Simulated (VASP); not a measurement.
Method: LDA (Ceperley-Alder, Perdew-Zunger), VASP's LDA PAW potentials (set 64) (plane waves; VASP).

Input for VASP

INCAR:
```
ISMEAR = 0   # Gaussian
ENCUT = 620
LCHARG = .False.
SIGMA = 0.05   # width (eV)
LASPH = .True.   # aspherical one-centre terms
NELM = 100   # most electronic steps
LREAL = .False.
LATTICE_CONSTRAINTS = .FALSE. .FALSE. .TRUE.
ALGO = Normal
NSW = 30   # most ionic steps
SYSTEM = GaN
ISIF = 3
EDIFFG = -0.01   # ionic stop
LMAXMIX = 4   # l cut-off of mixed one-centre charges
PREC = Accurate
LWAVE = .False.
IBRION = 2
EDIFF = 1E-6   # SCF stop (eV)
```

File KPOINTS:
```
Automatic mesh
0
Gamma
7 7 5
0 0 0
```

POSCAR:
```
GaN
1
    3.0622501199     0.0000000000     0.0000000000
    0.0000000000     3.0622501199     0.0000000000
    0.0000000000     0.0000000000     4.5701504944
Ga N
2 2
Direct
  0.0000000000   0.0000000000   0.0000000000
  0.5000000000   0.5000000000   0.5000000000
  0.5000000000   0.0000000000   0.2500000000
  0.0000000000   0.5000000000   0.7500000000
```

POTCAR, in this order: Ga_d N (LDA.64 set). Program: vasp_std.

Output

### OSZICAR
```
       N       E                     dE             d eps       ncg     rms          rms(c)
DAV:   1     0.270838797069E+03    0.27084E+03   -0.20651E+04  1486   0.339E+03
DAV:   2     0.247853094174E+01   -0.26836E+03   -0.25884E+03  1430   0.534E+02
DAV:   3    -0.308373308146E+02   -0.33316E+02   -0.33033E+02  1500   0.154E+02
DAV:   4    -0.320799554598E+02   -0.12426E+01   -0.12371E+01  1784   0.311E+01
DAV:   5    -0.321020601599E+02   -0.22105E-01   -0.22096E-01  1476   0.377E+00    0.109E+01
DAV:   6    -0.278236991622E+02    0.42784E+01   -0.15290E+01  2418   0.617E+01    0.317E+00
DAV:   7    -0.278747491648E+02   -0.51050E-01   -0.16270E+00  1380   0.997E+00    0.259E+00
DAV:   8    -0.278360859570E+02    0.38663E-01   -0.31208E-01  2290   0.810E+00    0.945E-01
DAV:   9    -0.278130093359E+02    0.23077E-01   -0.11608E-01  2292   0.593E+00    0.274E-01
DAV:  10    -0.278139300011E+02   -0.92067E-03   -0.56284E-03  1590   0.838E-01    0.955E-02
DAV:  11    -0.278136092250E+02    0.32078E-03   -0.16683E-03  2172   0.813E-01    0.827E-03
DAV:  12    -0.278136302665E+02   -0.21041E-04   -0.20492E-04  1392   0.114E-01    0.151E-02
DAV:  13    -0.278136242698E+02    0.59967E-05   -0.21298E-05  1890   0.610E-02    0.199E-03
DAV:  14    -0.278136247722E+02   -0.50238E-06   -0.52049E-06  1406   0.164E-02
   1 F= -.27813625E+02 E0= -.27813625E+02  d E =-.278136E+02
       N       E                     dE             d eps       ncg     rms          rms(c)
DAV:   1    -0.278372853763E+02   -0.23661E-01   -0.46197E-01  1718   0.135E+01    0.100E+00
DAV:   2    -0.278223370187E+02    0.14948E-01   -0.67966E-02  1804   0.578E+00    0.518E-01
DAV:   3    -0.278162420416E+02    0.60950E-02   -0.93639E-03  2238   0.224E+00    0.113E-01
DAV:   4    -0.278159567208E+02    0.28532E-03   -0.23919E-03  1374   0.472E-01    0.521E-02
DAV:   5    -0.278158908642E+02    0.65857E-04   -0.15198E-04  1910   0.138E-01    0.257E-02
DAV:   6    -0.278158897418E+02    0.11224E-05   -0.19633E-05  1776   0.491E-02    0.926E-03
DAV:   7    -0.278158882865E+02    0.14554E-05   -0.44322E-06  1292   0.204E-02    0.360E-03
DAV:   8    -0.278158882504E+02    0.36098E-07   -0.72051E-07   786   0.882E-03
   2 F= -.27815888E+02 E0= -.27815888E+02  d E =-.226348E-02
       N       E                     dE             d eps       ncg     rms          rms(c)
DAV:   1    -0.278162952908E+02   -0.40700E-03   -0.76961E-03  1714   0.172E+00    0.130E-01
DAV:   2    -0.278160429227E+02    0.25237E-03   -0.11193E-03  1786   0.747E-01    0.672E-02
DAV:   3    -0.278159410363E+02    0.10189E-03   -0.15748E-04  2274   0.289E-01    0.147E-02
DAV:   4    -0.278159362283E+02    0.48081E-05   -0.40613E-05  1376   0.623E-02    0.624E-03
DAV:   5    -0.278159352290E+02    0.99923E-06   -0.21803E-06  1290   0.177E-02
   3 F= -.27815935E+02 E0= -.27815935E+02  d E =-.231046E-02
```

**OUTCAR**
```
------------------------ aborting loop because EDIFF is reached ----------------------------------------
  FORCE on cell =-STRESS in cart. coord.  units (eV):
  Direction    XX          YY          ZZ          XY          YZ          ZX
  --------------------------------------------------------------------------------------
  Total        2.4218695      2.4218695      0.0147128      0.0000000      0.0000000     -0.0000000
  in kB       89.9155544     89.9155544      0.5462346      0.0000000      0.0000000     -0.0000000
  external PRESSURE =      60.1257811 kB  Pullay stress =       0.0000000 kB
  volume of cell :       43.15
      direct lattice vectors                 reciprocal lattice vectors
     3.062250120  0.000000000  0.000000000     0.326557257  0.000000000  0.000000000
     0.000000000  3.062250120  0.000000000     0.000000000  0.326557257  0.000000000
     0.000000000  0.000000000  4.601984774     0.000000000  0.000000000  0.217297546
  FREE ENERGIE OF THE ION-ELECTRON SYSTEM (eV)
  ---------------------------------------------------
  free  energy   TOTEN  =       -27.8159352290 eV

  energy  without entropy=      -27.8159352290  energy(sigma->0) =      -27.81593523

 reached required accuracy - stopping structural energy minimisation
```
(Selected blocks of OUTCAR.)

File CONTCAR:
```
GaN
   1.00000000000000
     3.0622501198999998    0.0000000000000000    0.0000000000000000
     0.0000000000000000    3.0622501198999998    0.0000000000000000
     0.0000000000000000    0.0000000000000000    4.6019847742547375
  Ga              N
     2     2
Direct
     0.0000000000000000    0.0000000000000000    0.0000000000000000
     0.5000000000000000    0.5000000000000000    0.5000000000000000
     0.5000000000000000    0.0000000000000000    0.2500000000000000
     0.0000000000000000    0.5000000000000000    0.7500000000000000
```

The compound is GaN in the zinc blende structure, a metastable form; wurtzite is the usual one. This cell is a film held at an in-plane strain of -3 % and -3 %. Symmetry was kept, so distortions that lower it aren't found.
